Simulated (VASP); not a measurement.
# ZnC4H10 in VASP: a series of runs

One molecule, ZnC4H10, is run at these levels: PBE+D3(BJ), optB86b-vdW, rev-vdW-DF2; tasks: single point.

Program: VASP 6.6.1. These are calculated values, not measurements. Logs are shortened: lines on timing, memory, paths and dates and some standing lists are left out, and cuts for length are marked.

### Step 1. The molecule as given

The cell holds a molecule in a box, 15 atoms: a = 16.638 Å, b = 17.138 Å, c = 17.638 Å, α = 90.00°, β = 90.00°, γ = 90.00°.

### Step 2. Single point, PBE+D3(BJ)

The input, INCAR:

```
PREC = Accurate
ENCUT = 400
EDIFF = 1E-6
ISMEAR = 0
SIGMA = 0.005
LREAL = False
LASPH = True
NELM = 100
ALGO = Fast
ISIF = 2
LWAVE = False
LCHARG = False
GGA = PE
IVDW = 12
NBANDS = 32
ISYM = 0
```

The input, KPOINTS:

```
Automatic mesh
0
Gamma
  1 1 1
```

The input, POSCAR:

```
ZnH10C4
1.0
   16.6376554126      0.0000000000      0.0000000000
    0.0000000000     17.1376554126      0.0000000000
    0.0000000000      0.0000000000     17.6376554126
Zn C H
1 4 10
Direct
    0.5248000000      0.4857000000      0.4869000000
    0.4600000000      0.3927000000      0.5033000000
    0.3706000000      0.4016000000      0.4834000000
    0.5886000000      0.5795000000      0.4709000000
    0.5895000000      0.6367000000      0.5381000000
    0.4667000000      0.3754000000      0.5632000000
    0.4868000000      0.3447000000      0.4702000000
    0.3416000000      0.4480000000      0.5165000000
    0.3366000000      0.3476000000      0.4943000000
    0.3617000000      0.4162000000      0.4233000000
    0.5657000000      0.6089000000      0.4197000000
    0.6504000000      0.5614000000      0.4569000000
    0.5288000000      0.6571000000      0.5527000000
    0.6257000000      0.6890000000      0.5258000000
    0.6148000000      0.6100000000      0.5894000000
```

Potentials or basis: VASP PAW PBE potentials, release 64 (Zn, C, H).

Command:

```
$ cat potpaw_PBE.64/Zn/POTCAR potpaw_PBE.64/C/POTCAR potpaw_PBE.64/H/POTCAR > POTCAR
$ mpirun -np 4 vasp_gam > vasp.out
```

OUTCAR:

```text
PREC = Accurate
   ENCUT = 400
   EDIFF = 1E-6
   ISMEAR = 0
   LREAL = False
   LASPH = True
   NELM = 100
   ISIF = 2
   GGA = PE
   IVDW = 12
   ISYM = 0
 IVDW          = 12

 ion  position               nearest neighbor table
   1  0.525  0.486  0.487-   2 1.95   4 1.95
   2  0.460  0.393  0.503-   7 1.10   6 1.10   3 1.54   1 1.95
   3  0.371  0.402  0.483-   8 1.10  10 1.10   9 1.10   2 1.54
   4  0.589  0.580  0.471-  12 1.10  11 1.10   5 1.54   1 1.95
   5  0.590  0.637  0.538-  15 1.10  13 1.10  14 1.10   4 1.54
   6  0.467  0.375  0.563-   2 1.10
   7  0.487  0.345  0.470-   2 1.10
   8  0.342  0.448  0.517-   3 1.10
   9  0.337  0.348  0.494-   3 1.10
  10  0.362  0.416  0.423-   3 1.10
  11  0.566  0.609  0.420-   4 1.10
  12  0.650  0.561  0.457-   4 1.10
  13  0.529  0.657  0.553-   5 1.10
  14  0.626  0.689  0.526-   5 1.10
  15  0.615  0.610  0.589-   5 1.10

IMPORTANT INFORMATION: All symmetrisations will be switched off!
NOSYMM: (Re-)initialisation of all symmetry stuff for point group C_1.

----------------------------------------------------------------------------------------

                                     Primitive cell

  volume of cell :    5029.0318

  direct lattice vectors                    reciprocal lattice vectors
    16.637655413  0.000000000  0.000000000     0.060104623  0.000000000  0.000000000
     0.000000000 17.137655413  0.000000000     0.000000000  0.058351039  0.000000000
     0.000000000  0.000000000 17.637655413     0.000000000  0.000000000  0.056696878

  length of vectors
    16.637655413 17.137655413 17.637655413     0.060104623  0.058351039  0.056696878

  position of ions in fractional coordinates (direct lattice)
     0.524800000  0.485700000  0.486900000
     0.460000000  0.392700000  0.503300000
     0.370600000  0.401600000  0.483400000
     0.588600000  0.579500000  0.470900000
     0.589500000  0.636700000  0.538100000
     0.466700000  0.375400000  0.563200000
     0.486800000  0.344700000  0.470200000
     0.341600000  0.448000000  0.516500000
     0.336600000  0.347600000  0.494300000
     0.361700000  0.416200000  0.423300000
     0.565700000  0.608900000  0.419700000
     0.650400000  0.561400000  0.456900000
     0.528800000  0.657100000  0.552700000
     0.625700000  0.689000000  0.525800000
     0.614800000  0.610000000  0.589400000

  ion indices of the primitive-cell ions
   primitive index   ion index
                 1           1
                 2           2
                 3           3
                 4           4
                 5           5
                 6           6
                 7           7
                 8           8
                 9           9
                10          10
                11          11
                12          12
                13          13
                14          14
                15          15

----------------------------------------------------------------------------------------

 KPOINTS: Automatic mesh

Automatic generation of k-mesh.
 Grid dimensions read from file:
 generate k-points for:    1    1    1

 Generating k-lattice:

  Cartesian coordinates                     Fractional coordinates (reciprocal lattice)
     0.060104623  0.000000000  0.000000000     1.000000000  0.000000000  0.000000000
     0.000000000  0.058351039  0.000000000     0.000000000  1.000000000  0.000000000
     0.000000000  0.000000000  0.056696878     0.000000000  0.000000000  1.000000000

  Length of vectors
     0.060104623  0.058351039  0.056696878

  Shift w.r.t. Gamma in fractional coordinates (k-lattice)
     0.000000000  0.000000000  0.000000000

 Subroutine IBZKPT returns following result:
 ===========================================

 Found      1 irreducible k-points:

 Following reciprocal coordinates:
            Coordinates               Weight
  0.000000  0.000000  0.000000      1.000000
   k-points           NKPTS =      1   k-points in BZ     NKDIM =      1   number of bands    NBANDS=     32
   number of dos      NEDOS =    301   number of ions     NIONS =     15
   total plane-waves  NPLWV = ******
   dimension x,y,z NGX =   112 NGY =  112 NGZ =  120
   dimension x,y,z NGXF=   224 NGYF=  224 NGZF=  240
   ions per type =               1   4  10
   NGX,Y,Z   is equivalent  to a cutoff of  11.19, 10.86, 11.31 a.u.
   NGXF,Y,Z  is equivalent  to a cutoff of  22.38, 21.73, 22.62 a.u.
 SYSTEM =  unknown system
   PREC   = accura    normal or accurate (medium, high low for compatibility)
   ISTART =      0    job   : 0-new  1-cont  2-samecut
   ICHARG =      2    charge: 1-file 2-atom 10-const
   ISPIN  =      1    spin polarized calculation?
   LNONCOLLINEAR =      F non collinear calculations
   LSORBIT =      F    spin-orbit coupling
   LASPH  =      T    aspherical Exc in radial PAW
   ENCUT  =  400.0 eV  29.40 Ry    5.42 a.u.  27.13 27.95 28.76*2*pi/ulx,y,z
   NELM   =    100;   NELMIN=  2; NELMDL= -5     # of ELM steps
   EDIFF  = 0.1E-05   stopping-criterion for ELM
   LREAL  =      F    real-space projection
   EDIFFG = 0.1E-04   stopping-criterion for IOM
   NSW    =      0    number of steps for IOM
   IBRION =     -1    ionic relax: 0-MD 1-quasi-New 2-CG
   NFREE  =      0    steps in history (QN), initial steepest desc. (CG)
   ISIF   =      2    stress and relaxation
   ISYM   =      0    0-nonsym 1-usesym 2-fastsym
   POTIM  = 0.5000    time-step for ionic-motion
   TEBEG  =    0.0;   TEEND  =   0.0 temperature during run
   PSTRESS=    0.0 pullay stress
   NELECT =      38.0000    total number of electrons
   NUPDOWN=      -1.0000    fix difference up-down
   EMIN   =  10.00;   EMAX   =-10.00  energy-range for DOS
   EFERMI =   0.00;   METHOD = LEGACY
   ISMEAR =     0;   SIGMA  =   0.01  broadening in eV -4-tet -1-fermi 0-gaus
   EFERMI_NEDOS =   21; number of points for ismear=-14 and -15
   IALGO  =     68    algorithm
   IMIX   =      4    mixing-type and parameters
     AMIX     =   0.40;   BMIX     =  1.00
     AMIX_MAG =   1.60;   BMIX_MAG =  1.00
  volume/ion in A,a.u.               =     335.27      2262.51
  Fermi-wavevector in a.u.,A,eV,Ry     =   0.321249  0.607072  1.404130  0.103201
  Thomas-Fermi vector in A             =   1.208578
   LORBIT       =      0    0 simple, 1 ext, 2 COOP (PROOUT), +10 PAW based schemes
   GGA     = PE    functional components
   LHFCALC =     F    Hartree Fock is set to
   AEXX    =    0.0000 exact exchange contribution
   IVDW    =    12    specifies the selected vdW correction
   LEPSILON=     F    determine dielectric tensor
   LRPA    =     F    only Hartree local field effects (RPA)
 non-spin polarized calculation
 RMM-DIIS sequential band-by-band and
 Gauss-broadening in eV      SIGMA  =   0.01
  energy-cutoff  :      400.00
  volume of cell :     5029.03
 maximum number of plane-waves:     45655
 NGX is ok and might be reduce to   112
   NGX = 55   NGY = 55   NGZ = 57

 number of electron      38.0000016 magnetization

 Free energy of the ion-electron system (eV)
  ---------------------------------------------------
  ext. energy  EPLUGINS =         0.00000000
  ---------------------------------------------------
  free energy    TOTEN  =       -73.01321999 eV

  energy without entropy =      -73.01321999  energy(sigma->0) =      -73.01321999

 E-fermi :  -5.2890     XC(G=0):  -0.4203

 val. band max:       -5.3326221927   @ k =   0.0000   0.0000   0.0000
 cond. band min:      -0.7873845890   @ k =   0.0000   0.0000   0.0000
 fundamental gap:      4.5452376038
 Fermi energy:        -5.2890161471

 k-point     1 :       0.0000    0.0000    0.0000
  band No.  band energies     occupation
      1     -18.0833      2.00000
      2     -17.9974      2.00000
      3     -14.6078      2.00000
      4     -14.3853      2.00000
      5     -10.9824      2.00000
      6     -10.8189      2.00000
      7     -10.7837      2.00000
      8     -10.5799      2.00000
      9     -10.5794      2.00000
     10     -10.0501      2.00000
     11     -10.0096      2.00000
     12      -9.5518      2.00000
     13      -9.5381      2.00000
     14      -8.4995      2.00000
     15      -8.4359      2.00000
     16      -7.8020      2.00000
     17      -7.7890      2.00000
     18      -6.9008      2.00000
     19      -5.3326      2.00000
     20      -0.7874      0.00000
     21      -0.6949      0.00000
     22      -0.5802      0.00000
     23       0.0159      0.00000
     24       0.1185      0.00000
     25       0.3769      0.00000
     26       0.3895      0.00000
     27       0.4267      0.00000
     28       0.4927      0.00000
     29       0.5890      0.00000
     30       0.6848      0.00000
     31       0.8023      0.00000
 [bands above 31 left out]

------------------------ aborting loop because EDIFF is reached ----------------------------------------

 Edisp (eV)   -0.27323

 E8    (eV) :    -0.0851

  FORCE on cell =-STRESS in cart. coord.  units (eV):
  Direction    XX          YY          ZZ          XY          YZ          ZX
  --------------------------------------------------------------------------------------
  -------------------------------------------------------------------------------------
  Total      -0.91709    -0.90075    -0.92992     0.02643    -0.06145    -0.00301
  in kB      -0.29217    -0.28697    -0.29626     0.00842    -0.01958    -0.00096
  external pressure =       -0.29 kB  Pullay stress =        0.00 kB

 VOLUME and BASIS-vectors are now :
 -----------------------------------------------------------------------------
  energy-cutoff  :      400.00
  volume of cell :     5029.03
      direct lattice vectors                 reciprocal lattice vectors
    16.637655413  0.000000000  0.000000000     0.060104623  0.000000000  0.000000000
     0.000000000 17.137655413  0.000000000     0.000000000  0.058351039  0.000000000
     0.000000000  0.000000000 17.637655413     0.000000000  0.000000000  0.056696878

 POSITION                                       TOTAL-FORCE (eV/Angst)
 -----------------------------------------------------------------------------------
      8.73144      8.32376      8.58777         0.007222      0.013888     -0.010827
      7.65332      6.72996      8.87703        -0.017797     -0.025520      0.014847
      6.16592      6.88248      8.52604         0.033400     -0.031082     -0.017944
      9.79292      9.93127      8.30557        -0.004384      0.039456      0.067954
      9.80790     10.91155      9.49082        -0.014930     -0.022936     -0.101753
      7.76479      6.43348      9.93353         0.002897     -0.003746      0.033534
      8.09921      5.90735      8.29323         0.010139     -0.021654     -0.023073
      5.68342      7.67767      9.10985        -0.032952      0.066404      0.055985
      5.60023      5.95705      8.71829        -0.025490     -0.051436      0.008534
      6.01784      7.13269      7.46602        -0.005758      0.012954     -0.059136
      9.41192     10.43512      7.40252        -0.024314      0.023743     -0.044464
     10.82113      9.62108      8.05864         0.053647     -0.018731     -0.012075
      8.79799     11.26115      9.74833        -0.051599      0.013488      0.014818
     10.41018     11.80784      9.27388         0.037075      0.045803     -0.008030
     10.22883     10.45397     10.39563         0.032843     -0.040632      0.081629
 -----------------------------------------------------------------------------------
    total drift:                               -0.000396      0.003540     -0.003031

  FREE ENERGIE OF THE ION-ELECTRON SYSTEM (eV)
  ---------------------------------------------------
  free  energy   TOTEN  =       -73.2864480273 eV

  energy  without entropy=      -73.2864480273  energy(sigma->0) =      -73.28644803
```

It took 2.2 min on 4 MPI ranks of Intel Xeon Platinum 8488C (Sapphire Rapids), shared host; peak memory 0.93 GiB.

Results:

* Free energy: -73.2864 eV
* Largest force: 0.105 eV/Å
* Gap between the frontier levels: 4.55 eV
* Dispersion energy per atom: -0.018 eV

Forces in eV/Å, atoms in the order of the input:
```
Zn   0.007  0.014 -0.011
C   -0.018 -0.026  0.015
C    0.033 -0.031 -0.018
C   -0.004  0.039  0.068
C   -0.015 -0.023 -0.102
H    0.003 -0.004  0.034
H    0.010 -0.022 -0.023
H   -0.033  0.066  0.056
H   -0.025 -0.051  0.009
H   -0.006  0.013 -0.059
H   -0.024  0.024 -0.044
H    0.054 -0.019 -0.012
H   -0.052  0.013  0.015
H    0.037  0.046 -0.008
H    0.033 -0.041  0.082
```

Caveat: the cutoff is under 1.25 times the usual one of these potentials, so pressure, stress and relaxed cells hold a basis-set (Pulay) error.

### Step 3. Single point, optB86b-vdW

INCAR: that of step 2 with these lines changed.

```diff
@@ -12,4 +12,7 @@
 LCHARG = False
-GGA = PE
-IVDW = 12
+GGA = MK
+LUSE_VDW = True
+AGGAC = 0.0
+PARAM1 = 0.1234
+PARAM2 = 1.0
 NBANDS = 32
```

KPOINTS is that of step 2.

POSCAR is that of step 2.

Potentials or basis: VASP PAW PBE potentials, release 64 (Zn, C, H).

Command:

```
$ cat potpaw_PBE.64/Zn/POTCAR potpaw_PBE.64/C/POTCAR potpaw_PBE.64/H/POTCAR > POTCAR
$ mpirun -np 4 vasp_gam > vasp.out
```

It took 17 min on 4 MPI ranks of Intel Xeon Platinum 8488C (Sapphire Rapids), shared host; peak memory 2.5 GiB.

It converged, with:

```yaml
Free_energy: -63.7653 eV
Largest_force: 0.158 eV/Å
Gap_between_the_frontier_levels: 4.37 eV
```

Forces on the atoms (eV/Å):
```
Zn   0.002  0.022 -0.006
C   -0.015  0.050 -0.008
C    0.076 -0.027 -0.011
C   -0.051 -0.003  0.115
C   -0.020 -0.056 -0.130
H    0.003 -0.015  0.096
H    0.031 -0.065 -0.063
H   -0.052  0.112  0.094
H   -0.047 -0.104  0.022
H   -0.004  0.025 -0.120
H   -0.052  0.055 -0.091
H    0.112 -0.038 -0.018
H   -0.112  0.028  0.021
H    0.070  0.088 -0.028
H    0.058 -0.074  0.126
```

Levels at points of the mesh, in eV from the valence-band top:
| k point | band 16 | band 17 | band 18 | band 19 | band 20 | band 21 | band 22 | band 23 |
| --- | --- | --- | --- | --- | --- | --- | --- | --- |
| (0.00, 0.00, 0.00) | -2.48 | -2.47 | -1.61 | 0.00 | 4.37 | 4.49 | 4.57 | 5.08 |

Caveat: the cutoff is under 1.25 times the usual one of these potentials, so pressure, stress and relaxed cells hold a basis-set (Pulay) error; the PAW data sets were made with another functional, which shifts forces and pressure a little.

### Step 4. Single point, rev-vdW-DF2

INCAR: that of step 3 with these lines changed.

```diff
@@ -16,3 +16,4 @@
 PARAM1 = 0.1234
-PARAM2 = 1.0
+PARAM2 = 0.711357
+ZAB_VDW = -1.8867
 NBANDS = 32
```

KPOINTS is that of step 3.

POSCAR is that of step 3.

Command:

```
$ cat potpaw_PBE.64/Zn/POTCAR potpaw_PBE.64/C/POTCAR potpaw_PBE.64/H/POTCAR > POTCAR
$ mpirun -np 4 vasp_gam > vasp.out
```

Wall time 16 min (4 MPI ranks of Intel Xeon Platinum 8488C (Sapphire Rapids), shared host); peak memory 2.5 GiB.

Results (log left out):

```
Free energy                     : -65.0245 eV
Largest force                   : 0.142 eV/Å
Gap between the frontier levels : 4.36 eV
```

Forces in eV/Å, atoms in the order of the input:
```
Zn   0.005  0.019 -0.007
C   -0.035  0.018 -0.001
C    0.075 -0.028 -0.011
C   -0.031  0.029  0.108
C   -0.020 -0.054 -0.129
H    0.003 -0.011  0.078
H    0.026 -0.051 -0.053
H   -0.047  0.099  0.085
H   -0.040 -0.092  0.019
H   -0.004  0.022 -0.105
H   -0.045  0.046 -0.077
H    0.095 -0.033 -0.015
H   -0.097  0.025  0.019
H    0.062  0.077 -0.025
H    0.053 -0.066  0.114
```

Levels at points of the mesh, in eV from the valence-band top:
```csv
k point,band 17,band 18,band 19,band 20,band 21,band 22
"(0.00, 0.00, 0.00)",-2.47,-1.61,0.00,4.36,4.47,4.57
```

Caveat: the cutoff is under 1.25 times the usual one of these potentials, so pressure, stress and relaxed cells hold a basis-set (Pulay) error; the PAW data sets were made with another functional, which shifts forces and pressure a little.

### Step 5. Overview

```csv
level,gap on the mesh (eV),largest force (eV/Å)
PBE+D3(BJ),4.55,0.11
optB86b-vdW,4.37,0.16
rev-vdW-DF2,4.36,0.14
```

Alike in all rows: task single point; potentials or basis VASP PAW PBE potentials, release 64 (Zn, C, H); no spin polarisation; cell as given; k mesh 1 × 1 × 1; cutoff (eV) 400; smearing gaussian 0.005 eV.

On the cell as given the gap runs from 4.36 eV (rev-vdW-DF2) to 4.55 eV (PBE+D3(BJ)).

Caveats: the cutoff is under 1.25 times the usual one of these potentials, so pressure, stress and relaxed cells hold a basis-set (Pulay) error; the PAW data sets were made with another functional, which shifts forces and pressure a little (some runs).

Absolute energies hang on the potentials; compare differences alone.
